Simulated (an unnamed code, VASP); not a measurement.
# RbVS3: VASP beside the unnamed code, part 3 of 3

Wanted: the spread between two codes on one cell, functional and k mesh. The cell is generated by rule, not measured, and may not be a known phase. The cell is taken from a series of runs on this material, whose earlier steps may have relaxed, scaled, displaced or heated it; both programs get it as it stands.

VASP 6.6.1 and the unnamed code.

So far: The structure; the unnamed code: relaxation of cell and atoms, PBEsol; VASP: relaxation of cell and atoms, PBEsol; Side by side.

## (5) VASP: zone-centre phonons, PBEsol

Level of this step: PBEsol, no spin polarisation; plane waves and PAW (Rb_sv, V_sv, S); invented cell (VASP).

Second derivatives magnify differences that forces hide, and they need a tight electronic threshold. This pair takes another cell of the material, with 5 atoms against 20 for the pair before.

The input, INCAR:

```
SYSTEM = RbVS3
PREC = Accurate
ENCUT = 500
EDIFF = 1E-08
NELM = 120
ISMEAR = 0
SIGMA = 0.01
LREAL = .FALSE.
ALGO = Normal
GGA = PS
NBANDS = 26
LASPH = .TRUE.
LORBIT = 11
LWAVE = .FALSE.
LCHARG = .FALSE.
ISIF = 2
IBRION = 8
LEPSILON = .TRUE.
GGA_COMPAT = .FALSE.
EFERMI = MIDGAP
KPAR = 4
```

The input, POSCAR:

```
RbVS3
1.0
    3.8570852671      0.0000000000      0.0000000000
    0.0000000000      3.5402262187      4.5891541627
    0.0000000000     -3.5402262187      4.5891541627
Rb V S
1 1 3
Direct
    0.5000000000      0.0169846725      0.0169846725
    0.0000000000      0.4079633364      0.4079633364
    0.5000000000      0.5333117469      0.5333117469
    0.0000000000      0.5131324062      0.0379465532
    0.0000000000      0.0379465532      0.5131324062
```

The input, KPOINTS:

```
Automatic mesh
0
Gamma
6 4 4
0 0 0
```

Potentials, in the order of the species: Rb_sv, V_sv and S (PBE family, release 64).

On the command line:

```sh
> mpirun -np 4 vasp_std
```

Numbers of over 12 decimals in the logs are rounded to 6 here.

The program printed:

```text
[banner, memory and clock lines left out]
running    4 mpi-ranks, on    1 nodes
[...]
[... a notice as in an earlier step ...]

 LDA part: xc-table for (Slater+PW92), standard interpolation
 POSCAR, INCAR and KPOINTS ok, starting setup
[...]
entering main loop
       N       E                     dE             d eps       ncg     rms          rms(c)
DAV:   1     0.299818203209E+03    0.29982E+03   -0.20262E+04  1688   0.135E+03
DAV:   2    -0.974695747486E+01   -0.30957E+03   -0.30315E+03  1736   0.323E+02
DAV:   3    -0.327533670418E+02   -0.23006E+02   -0.22832E+02  2010   0.868E+01
DAV:   4    -0.332846337427E+02   -0.53127E+00   -0.53028E+00  1984   0.123E+01
[...]
DAV:  19    -0.282242976545E+02   -0.31034E-07   -0.76645E-08  1412   0.174E-03    0.334E-03
DAV:  20    -0.282242976296E+02    0.24845E-07   -0.20419E-07  1770   0.313E-03    0.226E-03
DAV:  21    -0.282242976345E+02   -0.49031E-08   -0.28131E-08  1276   0.956E-04
   1 F= -.28224298E+02 E0= -.28224298E+02  d E =0.000000E+00
[...]
RMM:  17    -0.119006438122E+00   -0.24268E-08   -0.86341E-08  4832   0.215E-05    0.134E-06
 first order change of Fermi-energy  -0.33643E+00
 force on displaced ion       4 direction 2 :   0.000 -13.670   8.274
 Born effective charge ion    4 direction 2 :   0.000  -2.117   0.743
 Linear response progress:
  Degree of freedom:  12/ 12
       N       E                     dE             d eps       ncg     rms          rms(c)
RMM:   1    -0.123954224024E+00   -0.12395E+00   -0.46942E-02  4793   0.178E+00
RMM:   2    -0.116830738343E+00    0.71235E-02   -0.11582E-02  3269   0.514E-01    0.263E-01
RMM:   3    -0.118127498553E+00   -0.12968E-02   -0.34543E-03  2988   0.338E-01    0.434E-01
RMM:   4    -0.116812051540E+00    0.13154E-02   -0.10307E-03  2917   0.255E-01    0.116E-01
[...]
RMM:  15    -0.117123601477E+00   -0.15370E-07   -0.27529E-07  5010   0.508E-05    0.370E-06
RMM:  16    -0.117123605149E+00   -0.36724E-08    0.16526E-07  5036   0.333E-05    0.152E-06
RMM:  17    -0.117123606159E+00   -0.10094E-08   -0.54374E-08  4722   0.234E-05    0.108E-06
 first order change of Fermi-energy   0.32143E+00
 force on displaced ion       4 direction 3 :   0.000   8.266  -8.518
 Born effective charge ion    4 direction 3 :   0.000   0.934  -1.021
 Born effective charges drift removed
 Linear response finished
```

Parts of OUTCAR (step 5):

```text
  Total       -0.0102665     -0.0369832     -0.0185778      0.0000000      0.0000000      0.0000000
  in kB       -0.1312446     -0.4727840     -0.2374941      0.0000000      0.0000000      0.0000000
  external PRESSURE =      -0.2805076 kB  Pullay stress =       0.0000000 kB

 MACROSCOPIC STATIC DIELECTRIC TENSOR IONIC CONTRIBUTION
 ------------------------------------------------------
           5.184837     0.000000    -0.000000
           0.000000     2.968188    -0.000000
          -0.000000    -0.000000     2.487290
 ------------------------------------------------------

[... 2 further parts left out ...]
```

With a direct gap this small, the dielectric response converges slowly with the mesh, so tensor and charges are uncertain; a mesh that holds the point of the least gap tends to give too large a tensor.

## (6) the unnamed code: zone-centre phonons, PBEsol

The same cell, functional and mesh now go to the unnamed code, which takes its cutoff from its data sets.

The cell is taken from a series of runs on this material, whose earlier steps may have relaxed, scaled, displaced or heated it; both programs get it as it stands.

The input, input.yaml:

```yaml
crystal:
  lattice:
    - [3.8570852671, 0.0, 0.0]
    - [0.0, 3.5402262187, 4.5891541627]
    - [0.0, -3.5402262187, 4.5891541627]
  atoms:
    - { symbol: Rb, position: [0.5, 0.0169846725, 0.0169846725] }
    - { symbol: V, position: [0.0, 0.4079633364, 0.4079633364] }
    - { symbol: S, position: [0.5, 0.5333117469, 0.5333117469] }
    - { symbol: S, position: [0.0, 0.5131324062, 0.0379465532] }
    - { symbol: S, position: [0.0, 0.0379465532, 0.5131324062] }
kpoints:
  mp_grid: { grid: [6, 4, 4] }
hamiltonian:
  xc: pbesol
  pseudopotentials: { kind: paw, paw: { folder: soft_1 }, xc_functional: pbe }
scf:
  occupations: { method: fixed }
output:
  eigenvalues: true
phonons:
  method: dfpt
  dielectric: true
  rigid_motions: translations
```

On the command line:

```sh
> dft run input.yaml --threads 4 --pin off --max-ram 16384MiB --backend cpu --events-out ev --progress --plain --runs-dir out
```

The program printed:

```text
[...]
Crystal: 5 atoms, lattice volume = 125.329 Å³
Basis set: ecut = 420 eV, 2497 PW (Γ), exchange–correlation on 54×80×80 points (8 copies of the dense FFT grid, shifted against one another)
Bands: 25, of which v1, the nominal top of the filled ones, is band 20 counted from 1 (19 counted from 0)
Symmetry: 4 space group operations
k-points: 52 of 96 (irreducible under 1 space group operation, time reversal used)
[...]
ω (cm⁻¹)  modes    IR ((D/Å)²/amu)
[...]
optical modes at Γ + LO–TO along q̂ = [0.0000, 1.0000, 0.0000]:
      ω (cm⁻¹)  modes    IR ((D/Å)²/amu)
[...]
optical modes at Γ + LO–TO along q̂ = [0.0000, 0.0000, 1.0000]:
      ω (cm⁻¹)  modes    IR ((D/Å)²/amu)
[...]
307.36      1             0.4375
        384.78      1            30.2903
        525.46      1            12.2460
        528.14      1             3.9365
[key lines of the parts left out:]
SCF converged after 15 iterations
Free energy (F): -8761.435899 eV
Fermi energy:    4.799030 eV
```

It took 92 s on 4 threads of Arm Neoverse V1, shared host; peak memory 0.99 GiB.

## (7) Comparison

What differs besides the data sets and the points named for the pairs above, as far as they apply: fixed occupations in the unnamed code, narrow Gaussian smearing in VASP; VASP's response is taken on the typed mesh, the unnamed code refines its own for the field response alone. Total energies have different zeros and are not compared.

Both answers:

| quantity | unnamed code | VASP | difference |
| --- | --- | --- | --- |
| ε∞ xx | 8.51 | 8.55 | -0.55 % |
| ε∞ yy | 7.04 | 7.20 | -2.21 % |
| ε∞ zz | 6.18 | 6.28 | -1.49 % |
| Born charge of Rb1 (mean of the diagonal) (e) | 1.27 | 1.27 | 0.00 |
| Born charge of V2 (mean of the diagonal) (e) | 3.40 | 3.43 | -0.03 |
| Born charge of S3 (mean of the diagonal) (e) | -2.22 | -2.25 | +0.03 |
| optical mode 1 (cm⁻¹) | 67.2 | 67.9 | -1.07 % |
| optical mode 2 (cm⁻¹) | 70.2 | 70.6 | -0.63 % |
| optical mode 3 (cm⁻¹) | 76.8 | 77.1 | -0.36 % |
| optical mode 4 (cm⁻¹) | 89.1 | 89.9 | -0.91 % |
| optical mode 5 (cm⁻¹) | 126.6 | 126.6 | +0.00 % |
| optical mode 6 (cm⁻¹) | 164.2 | 164.1 | +0.05 % |
| optical mode 7 (cm⁻¹) | 177.8 | 177.7 | +0.06 % |
| optical mode 8 (cm⁻¹) | 195.9 | 196.0 | -0.05 % |
| optical mode 9 (cm⁻¹) | 305.3 | 304.7 | +0.19 % |
| optical mode 10 (cm⁻¹) | 384.8 | 384.0 | +0.20 % |
| optical mode 11 (cm⁻¹) | 517.9 | 517.0 | +0.17 % |
| optical mode 12 (cm⁻¹) | 525.5 | 525.2 | +0.04 % |

Modes are paired by rising frequency, not by their patterns, so a pair may set unlike modes beside each other; they are those without the splitting of longitudinal modes.

## (8) Summary of results

```
difference in volume (relaxation of cell and atoms, PBEsol)                                                          : -0.063 %
r.m.s. difference of the optical zone-centre modes, each program's sorted by frequency (zone-centre phonons, PBEsol) : 0.52 cm⁻¹
difference in ε∞ yy (zone-centre phonons, PBEsol)                                                                    : -2.2 %
```

**Reading.** The difference in volume is -0.063 % (relaxation of cell and atoms, PBEsol), within the 1.2 % picked in this series as the mark of a large difference, as far as the stopping tolerances let one tell. Among the rows given in per cent, the largest difference of the zone-centre phonons, PBEsol pair is in ε∞ yy, -2.2 %. Such differences can come from data sets, numerical settings and the points named under the comparisons, not from the functional's error against experiment.

[Lines on the potential files, build, host, timing and source positions are cut from VASP's logs without a mark.]

[Logs are printed without paths, hosts, clocks, repeated set-up lines and the standing remarks that a program may print on its own settings, such as how far it seeks lower states.]

[Hosts, paths, dates, database ids (printed as entryN), source tags and the programs' standing remarks are cut or masked in the printed files.]

[VASP runs that did not converge can be left out without a line of their own.]
